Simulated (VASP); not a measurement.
OSZICAR of a VASP run on HgSe (space group F-43m):

### OSZICAR
```
       N       E                     dE             d eps       ncg     rms          rms(c)
DAV:   1     0.769148662442E+02    0.76915E+02   -0.64890E+03   786   0.789E+02
DAV:   2    -0.166591325591E+01   -0.78581E+02   -0.75427E+02   904   0.232E+02
DAV:   3    -0.419973287364E+01   -0.25338E+01   -0.25288E+01   869   0.420E+01
DAV:   4    -0.421006012557E+01   -0.10327E-01   -0.10325E-01   839   0.269E+00
DAV:   5    -0.421011835714E+01   -0.58232E-04   -0.58231E-04   879   0.188E-01    0.971E+00
DAV:   6    -0.391141294181E+01    0.29871E+00   -0.60314E-01  1074   0.121E+01    0.723E+00
DAV:   7    -0.389713497758E+01    0.14278E-01   -0.15212E-01   789   0.329E+00    0.284E+00
DAV:   8    -0.389576854752E+01    0.13664E-02   -0.21144E-02   794   0.212E+00    0.262E-01
DAV:   9    -0.389557067900E+01    0.19787E-03   -0.23273E-03   849   0.767E-01    0.120E-01
DAV:  10    -0.389557407660E+01   -0.33976E-05   -0.18827E-04   799   0.206E-01    0.330E-02
DAV:  11    -0.389558834678E+01   -0.14270E-04   -0.42177E-05   764   0.707E-02    0.132E-02
DAV:  12    -0.389558676240E+01    0.15844E-05   -0.12170E-05   919   0.565E-02    0.521E-03
DAV:  13    -0.389558693701E+01   -0.17462E-06   -0.10921E-06   543   0.107E-02
   1 F= -.38955869E+01 E0= -.38955119E+01  d E =-.150079E-03
```

### Question
Which electronic solver shows in the log?

### Answer
It is blocked Davidson (ALGO = Normal, or the opening steps of other solvers). The INCAR had ALGO = Normal.

### Question
Can the final energy be trusted as converged?

### Answer
The calculation finished and met its thresholds. It stopped with EDIFF = 1E-6, NELM = 100 (PBE GGA, plane waves, VASP's PBE PAW potentials (set 64)).

The structure is a typed HgSe crystal (F-43m). The cell was not relaxed at this level.
